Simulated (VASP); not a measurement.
Set up this calculation in VASP 6.6.1, as the native input.

```yaml
Task: electron localisation function
Functional: LDA
Potentials_or_basis: VASP PAW LDA potentials, release 64 (Pd, Te)
Cutoff: 520 eV
k_mesh: 8 × 8 × 7
Occupations: gaussian, width 0.02 eV
Spin: no spin polarisation
Further_INCAR_settings: ALGO = Normal; EDIFF = 1e-06
```

The structure of TePd lies in POSCAR:

```
TePd
1.0
    4.0347723400      0.0000000000      0.0000000000
   -2.0173861700      3.4942153400      0.0000000000
    0.0000000000      0.0000000000      3.9377379000
Pd Te
1 1
Direct
    0.0000000000      0.0000000000      0.0000000000
    0.6666666667      0.3333333333      0.5000000000
```

Measurements of this composition are mostly on another form, of space group No. 194.

These files were run (other wordings do the same):

INCAR

```
SYSTEM = TePd
PREC = Accurate
ENCUT = 520
EDIFF = 1E-6
ISMEAR = 0
SIGMA = 0.02
LREAL = .False.
LASPH = .True.
NELM = 80
ALGO = Normal
ISIF = 2
LWAVE = .False.
LCHARG = .True.
LELF = .True.
```

KPOINTS

```
Automatic mesh
0
Gamma
  8 8 7
  0 0 0
```

Potentials or basis: VASP PAW LDA potentials, release 64 (Pd, Te).

Run with:

```bash
$ cat potpaw_LDA.64/Pd/POTCAR potpaw_LDA.64/Te/POTCAR > POTCAR
$ mpirun -np 1 vasp_std > vasp.out
```

It gave:

```yaml
Pressure: -16.1 GPa
Band_gap_on_the_k_mesh: none (metal or under the smearing width)
```

Caveat: so large a pressure means that the cell lies far from this level's equilibrium, or that cutoff or potentials fall short.

Wall time 13 s on 1 thread of Intel(R) Xeon(R) Platinum 8488C (Sapphire Rapids) (shared host), peak memory 0.16 GiB.
